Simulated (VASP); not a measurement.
# Si (a cell with a defect) in VASP: relaxation of the atoms with LDA

Aim: the relaxation of the atoms of Si (a cell with a defect) with LDA.

All numbers are computed with VASP 6.6.1; they aren't measurements. Logs are shortened: lines on timing, memory, paths and dates and some standing lists are left out, and cuts for length are marked.

## (1) The cell of the first run

The cell holds a defect, 17 atoms: a = 7.679 Å, b = 7.679 Å, c = 7.679 Å, α = 60.00°, β = 60.00°, γ = 60.00°.

## (2) Relaxation of the atoms, LDA

The input, INCAR:

```
  ALGO = Normal
  EDIFF = 1E-6
  EDIFFG = -0.08
  ENCUT = 520
  IBRION = 2
  ISIF = 2
  ISMEAR = -1
  LASPH = True
  LCHARG = False
  LREAL = Auto
  LWAVE = False
  NELM = 100
  NSW = 45
  PREC = Accurate
  SIGMA = 0.02
```

The input, KPOINTS:

```
k-points
0
Gamma
  2 2 2
```

The input, POSCAR:

```
Si
1.0
    0.0000000000      5.4300000000      5.4300000000
    5.4300000000      0.0000000000      5.4300000000
    5.4300000000      5.4300000000      0.0000000000
Si
17
Direct
    0.0000000000      0.0000000000      0.0000000000
    0.1250000000      0.1250000000      0.1250000000
    0.0000000000      0.0000000000      0.5000000000
    0.1250000000      0.1250000000      0.6250000000
    0.0000000000      0.5000000000      0.0000000000
    0.1250000000      0.6250000000      0.1250000000
    0.0000000000      0.5000000000      0.5000000000
    0.1250000000      0.6250000000      0.6250000000
    0.5000000000      0.0000000000      0.0000000000
    0.6250000000      0.1250000000      0.1250000000
    0.5000000000      0.0000000000      0.5000000000
    0.6250000000      0.1250000000      0.6250000000
    0.5000000000      0.5000000000      0.0000000000
    0.6250000000      0.6250000000      0.1250000000
    0.5000000000      0.5000000000      0.5000000000
    0.6250000000      0.6250000000      0.6250000000
    0.5682865000      0.8184074000      0.8125843000
```

Potentials or basis: VASP PAW LDA potentials, release 64 (Si).

Command:

```bash
$ cat potpaw_LDA.64/Si/POTCAR > POTCAR
$ mpirun -np 1 vasp_std > vasp.out
```

OUTCAR:

```text
EDIFF = 1E-6
   EDIFFG = -0.08
   ENCUT = 520
   IBRION = 2
   ISIF = 2
   ISMEAR = -1
   LASPH = True
   LREAL = Auto
   NELM = 100
   NSW = 45
   PREC = Accurate

 ion  position               nearest neighbor table
   1  0.000  0.000  0.000-   2 2.35   4 2.35   6 2.35  10 2.35
   2  0.125  0.125  0.125-   1 2.35   3 2.35   5 2.35   9 2.35
   3  0.000  0.000  0.500-   2 2.35   4 2.35   8 2.35  12 2.35
   4  0.125  0.125  0.625-   1 2.35   3 2.35   7 2.35  11 2.35
   5  0.000  0.500  0.000-   2 2.35   6 2.35   8 2.35  14 2.35
   6  0.125  0.625  0.125-   1 2.35   5 2.35   7 2.35  13 2.35
   7  0.000  0.500  0.500-   4 2.35   6 2.35   8 2.35  16 2.35
   8  0.125  0.625  0.625-   3 2.35   5 2.35   7 2.35  15 2.35
   9  0.500  0.000  0.000-  17 2.19  10 2.35  12 2.35  14 2.35   2 2.35
  10  0.625  0.125  0.125-   1 2.35   9 2.35  11 2.35  13 2.35
  11  0.500  0.000  0.500-  17 2.27  10 2.35  12 2.35  16 2.35   4 2.35
  12  0.625  0.125  0.625-  17 2.19   9 2.35  11 2.35  15 2.35   3 2.35
  13  0.500  0.500  0.000-  17 2.31  10 2.35  14 2.35  16 2.35   6 2.35
  14  0.625  0.625  0.125-  17 2.23   9 2.35  13 2.35  15 2.35   5 2.35
  15  0.500  0.500  0.500-   8 2.35  12 2.35  14 2.35  16 2.35
  16  0.625  0.625  0.625-  17 2.31  11 2.35  13 2.35  15 2.35   7 2.35
  17  0.568  0.818  0.813-   9 2.19  12 2.19  14 2.23  11 2.27  13 2.31  16 2.31

  LATTYP: Found a face centered cubic cell.
 ALAT       =    10.8600000000

  Lattice vectors:

 A1 = (   0.0000000000,   5.4300000000,   5.4300000000)
 A2 = (   5.4300000000,   0.0000000000,   5.4300000000)
 A3 = (   5.4300000000,   5.4300000000,   0.0000000000)

Analysis of symmetry for initial positions (statically):
=====================================================================
 Subroutine PRICEL returns:
 Original cell was already a primitive cell.

 Routine SETGRP: Setting up the symmetry group for a
 face centered cubic supercell.

 Subroutine GETGRP returns: Found  1 space group operations
 (whereof  1 operations were pure point group operations)
 out of a pool of 48 trial point group operations.

The static configuration has the point symmetry C_1 .

Analysis of symmetry for dynamics (positions and initial velocities):
=====================================================================
 Subroutine PRICEL returns:
 Original cell was already a primitive cell.

 Routine SETGRP: Setting up the symmetry group for a
 face centered cubic supercell.

 Subroutine GETGRP returns: Found  1 space group operations
 (whereof  1 operations were pure point group operations)
 out of a pool of 48 trial point group operations.

The dynamic configuration has the point symmetry C_1 .

 Subroutine INISYM returns: Found  1 space group operations
 (whereof  1 operations are pure point group operations),
 and found     1 'primitive' translations

----------------------------------------------------------------------------------------

                                     Primitive cell

  volume of cell :     320.2060

  direct lattice vectors                    reciprocal lattice vectors
     0.000000000  5.430000000  5.430000000    -0.092081031  0.092081031  0.092081031
     5.430000000  0.000000000  5.430000000     0.092081031 -0.092081031  0.092081031
     5.430000000  5.430000000  0.000000000     0.092081031  0.092081031 -0.092081031

  length of vectors
     7.679179644  7.679179644  7.679179644     0.159489025  0.159489025  0.159489025

  position of ions in fractional coordinates (direct lattice)
     0.000000000  0.000000000  0.000000000
     0.125000000  0.125000000  0.125000000
     0.000000000  0.000000000  0.500000000
     0.125000000  0.125000000  0.625000000
     0.000000000  0.500000000  0.000000000
     0.125000000  0.625000000  0.125000000
[... 9 lines left out ...]
     0.625000000  0.625000000  0.625000000
     0.568286500  0.818407400  0.812584300

  ion indices of the primitive-cell ions
   primitive index   ion index
                 1           1
                 2           2
                 3           3
                 4           4
                 5           5
                 6           6
[... 9 lines left out ...]
                16          16
                17          17

----------------------------------------------------------------------------------------

 KPOINTS: k-points

Automatic generation of k-mesh.
 Grid dimensions read from file:
 generate k-points for:    2    2    2

 Generating k-lattice:

  Cartesian coordinates                     Fractional coordinates (reciprocal lattice)
    -0.046040516  0.046040516  0.046040516     0.500000000  0.000000000  0.000000000
     0.046040516 -0.046040516  0.046040516     0.000000000  0.500000000  0.000000000
     0.046040516  0.046040516 -0.046040516     0.000000000  0.000000000  0.500000000

  Length of vectors
     0.079744512  0.079744512  0.079744512

  Shift w.r.t. Gamma in fractional coordinates (k-lattice)
     0.000000000  0.000000000  0.000000000

 Subroutine IBZKPT returns following result:
 ===========================================

 Found      8 irreducible k-points:

 Following reciprocal coordinates:
            Coordinates               Weight
  0.000000  0.000000  0.000000      1.000000
  0.500000  0.000000  0.000000      1.000000
  0.000000  0.500000  0.000000      1.000000
  0.000000  0.000000  0.500000      1.000000
  0.500000  0.500000  0.500000      1.000000
  0.500000  0.500000  0.000000      1.000000
  0.000000  0.500000  0.500000      1.000000
  0.500000  0.000000  0.500000      1.000000
   k-points           NKPTS =      8   k-points in BZ     NKDIM =      8   number of bands    NBANDS=     43
   number of dos      NEDOS =    301   number of ions     NIONS =     17
   total plane-waves  NPLWV = 216000
   dimension x,y,z NGX =    60 NGY =   60 NGZ =   60
   dimension x,y,z NGXF=   120 NGYF=  120 NGZF=  120
   ions per type =              17
   NGX,Y,Z   is equivalent  to a cutoff of  12.99, 12.99, 12.99 a.u.
   NGXF,Y,Z  is equivalent  to a cutoff of  25.98, 25.98, 25.98 a.u.
 SYSTEM =  unknown system
   PREC   = accura    normal or accurate (medium, high low for compatibility)
   ISTART =      0    job   : 0-new  1-cont  2-samecut
   ICHARG =      2    charge: 1-file 2-atom 10-const
   ISPIN  =      1    spin polarized calculation?
   LNONCOLLINEAR =      F non collinear calculations
   LSORBIT =      F    spin-orbit coupling
   LASPH  =      T    aspherical Exc in radial PAW
   ENCUT  =  520.0 eV  38.22 Ry    6.18 a.u.  14.28 14.28 14.28*2*pi/ulx,y,z
   NELM   =    100;   NELMIN=  2; NELMDL= -5     # of ELM steps
   EDIFF  = 0.1E-05   stopping-criterion for ELM
   LREAL  =      T    real-space projection
   EDIFFG = -.8E-01   stopping-criterion for IOM
   NSW    =     45    number of steps for IOM
   IBRION =      2    ionic relax: 0-MD 1-quasi-New 2-CG
   NFREE  =      1    steps in history (QN), initial steepest desc. (CG)
   ISIF   =      2    stress and relaxation
   ISYM   =      2    0-nonsym 1-usesym 2-fastsym
   POTIM  = 0.5000    time-step for ionic-motion
   TEBEG  =    0.0;   TEEND  =   0.0 temperature during run
   PSTRESS=    0.0 pullay stress
   NELECT =      68.0000    total number of electrons
   NUPDOWN=      -1.0000    fix difference up-down
   EMIN   =  10.00;   EMAX   =-10.00  energy-range for DOS
   EFERMI =   0.00;   METHOD = LEGACY
   ISMEAR =    -1;   SIGMA  =   0.02  broadening in eV -4-tet -1-fermi 0-gaus
   EFERMI_NEDOS =   21; number of points for ismear=-14 and -15
   IALGO  =     38    algorithm
   IMIX   =      4    mixing-type and parameters
     AMIX     =   0.40;   BMIX     =  1.00
     AMIX_MAG =   1.60;   BMIX_MAG =  1.00
  volume/ion in A,a.u.               =      18.84       127.11
  Fermi-wavevector in a.u.,A,eV,Ry     =   0.976715  1.845724 12.979587  0.953973
  Thomas-Fermi vector in A             =   2.107356
   LORBIT       =      0    0 simple, 1 ext, 2 COOP (PROOUT), +10 PAW based schemes
   GGA     = CA    functional components
   LHFCALC =     F    Hartree Fock is set to
   AEXX    =    0.0000 exact exchange contribution
   IVDW    =     0    specifies the selected vdW correction
   LEPSILON=     F    determine dielectric tensor
   LRPA    =     F    only Hartree local field effects (RPA)
 conjugate gradient relaxation of ions
 non-spin polarized calculation
  energy-cutoff  :      520.00
  volume of cell :      320.21
 maximum number of plane-waves:      8646
 NGX is ok and might be reduce to    60
   NGX = 29   NGY = 29   NGZ = 29

--------------------------------------- Ionic step        1  -------------------------------------------

 number of electron      68.0000004 magnetization

 Free energy of the ion-electron system (eV)
  ---------------------------------------------------
  ext. energy  EPLUGINS =         0.00000000
  ---------------------------------------------------
  free energy    TOTEN  =       -96.32169791 eV

  energy without entropy =      -96.31010737  energy(sigma->0) =      -96.31590264

------------------------ aborting loop because EDIFF is reached ----------------------------------------

  FORCE on cell =-STRESS in cart. coord.  units (eV):
  Direction    XX          YY          ZZ          XY          YZ          ZX
  --------------------------------------------------------------------------------------
  -------------------------------------------------------------------------------------
  Total        7.9469265      7.7252235      7.7721905      4.0643509     -4.0889485      4.0519302
  in kB       39.7631054     38.6537958     38.8887992     20.3363167    -20.4593928     20.2741686
  external PRESSURE =      39.1019001 kB  Pullay stress =       0.0000000 kB
[... 134 lines left out ...]
  FREE ENERGIE OF THE ION-ELECTRON SYSTEM (eV)
  ---------------------------------------------------
  free  energy   TOTEN  =       -96.9917767934 eV

  energy  without entropy=      -96.9846249256  energy(sigma->0) =      -96.98820086

[... ionic steps 4 to 12 ...]

--------------------------------------- Ionic step       13  -------------------------------------------

 number of electron      68.0000000 magnetization

------------------------ aborting loop because EDIFF is reached ----------------------------------------

  FORCE on cell =-STRESS in cart. coord.  units (eV):
  Direction    XX          YY          ZZ          XY          YZ          ZX
  --------------------------------------------------------------------------------------
  -------------------------------------------------------------------------------------
  Total        3.1526059      3.1258311      3.1302814      0.9159345     -0.8864281      0.9394705
  in kB       15.7743249     15.6403552     15.6626226      4.5829542     -4.4353164      4.7007183
  external PRESSURE =      15.6924342 kB  Pullay stress =       0.0000000 kB
[... 87 lines left out ...]
  energy  without entropy=      -97.2325778004  energy(sigma->0) =      -97.23670085

--------------------------------------- Ionic step       15  -------------------------------------------

 number of electron      68.0000000 magnetization

 Free energy of the ion-electron system (eV)
  ---------------------------------------------------
  ext. energy  EPLUGINS =         0.00000000
  ---------------------------------------------------
  free energy    TOTEN  =       -97.24319607 eV

  energy without entropy =      -97.23484140  energy(sigma->0) =      -97.23901874

 E-fermi :   6.6314     XC(G=0):  -9.8603

 val. band max:        6.3767454557   @ k =   0.0000   0.5000   0.5000
 cond. band min:       6.6343557272   @ k =   0.0000   0.0000   0.0000
 fundamental gap:      0.2576102716
 Fermi energy:         6.6313675490

 k-point     1 :       0.0000    0.0000    0.0000
  band No.  band energies     occupation
      1      -6.2762      2.00000
      2      -3.9688      2.00000
      3      -3.6853      2.00000
      4      -3.6813      2.00000
      5      -3.4468      2.00000
      6      -2.5964      2.00000
[... 401 lines left out ...]
  FREE ENERGIE OF THE ION-ELECTRON SYSTEM (eV)
  ---------------------------------------------------
  free  energy   TOTEN  =       -97.2431960686 eV

  energy  without entropy=      -97.2348414026  energy(sigma->0) =      -97.23901874

 reached required accuracy - stopping structural energy minimisation
```

Wall time 45 min (1 thread of Oxide Virtual Turin-like, shared host); peak memory 0.35 GiB.

Results:

* Free energy: -97.2432 eV
* Energy gained by relaxing: 54.2 meV/atom
* Ionic steps: 15
* Pressure after relaxing: 1.4 GPa
* Largest force after relaxing: 0.073 eV/Å
* Band gap on the k mesh: zero (bands 34 and 35 overlap by 0.04 eV)

Forces in eV/Å, atoms in the order of the input:
```
Si  -0.026  0.007 -0.004
Si   0.045 -0.017 -0.016
Si  -0.006  0.010  0.017
Si   0.018 -0.030 -0.010
Si  -0.005  0.008  0.012
Si   0.026 -0.019 -0.026
Si   0.000  0.024  0.027
Si  -0.036  0.006 -0.007
Si   0.041  0.004 -0.013
Si  -0.026  0.050  0.047
Si  -0.005  0.002 -0.020
Si  -0.018 -0.015  0.014
Si   0.001 -0.011  0.019
Si  -0.017 -0.008 -0.016
Si   0.025 -0.027 -0.012
Si   0.041 -0.003 -0.006
Si  -0.059  0.018 -0.005
```

Step by step:
```
step  energy change (eV)  largest force (eV/Å)  pressure (GPa)
   1              0.0000                2.6623            3.91
   2             -0.6695                0.7378            2.64
   3             -0.6701                0.6913            2.65
   4             -0.7542                0.4041            2.47
   5             -0.7559                0.4021            2.45
   6             -0.7854                0.2739            2.38
   7             -0.7937                0.2365            2.34
   8             -0.8193                0.1984            2.27
   9             -0.8669                0.3029            2.06
  10             -0.8353                0.6627            1.59
  11             -0.8747                0.4191            1.92
  12             -0.8900                0.3679            1.83
  13             -0.9165                0.2066            1.57
  14             -0.9191                0.1378            1.45
  15             -0.9215                0.0730            1.44
```

Final structure:
```yaml
crystal:
  lattice:
    - [0.00000, 5.43000, 5.43000]
    - [5.43000, 0.00000, 5.43000]
    - [5.43000, 5.43000, 0.00000]
  atoms:
    - { symbol: Si, position: [0.04328, 0.98611, 0.98573] }
    - { symbol: Si, position: [0.13407, 0.12553, 0.12529] }
    - { symbol: Si, position: [0.99327, 0.01097, 0.49810] }
    - { symbol: Si, position: [0.13360, 0.12563, 0.61582] }
    - { symbol: Si, position: [0.99346, 0.49828, 0.01062] }
    - { symbol: Si, position: [0.13360, 0.61604, 0.12541] }
    - { symbol: Si, position: [0.99352, 0.49832, 0.49810] }
    - { symbol: Si, position: [0.07587, 0.64198, 0.64153] }
    - { symbol: Si, position: [0.50552, 0.00867, 0.00790] }
    - { symbol: Si, position: [0.66787, 0.11109, 0.11059] }
    - { symbol: Si, position: [0.50507, 0.00940, 0.47820] }
    - { symbol: Si, position: [0.62139, 0.14942, 0.61539] }
    - { symbol: Si, position: [0.50496, 0.47861, 0.00891] }
    - { symbol: Si, position: [0.62159, 0.61567, 0.14927] }
    - { symbol: Si, position: [0.45279, 0.51605, 0.51605] }
    - { symbol: Si, position: [0.62195, 0.61510, 0.61445] }
    - { symbol: Si, position: [0.56647, 0.81153, 0.81121] }
```

Caveat: the k points lie up to 0.50 Å⁻¹ apart; the relaxation stopped at a loose force limit of 0.08 eV/Å, so its end isn't a converged minimum.
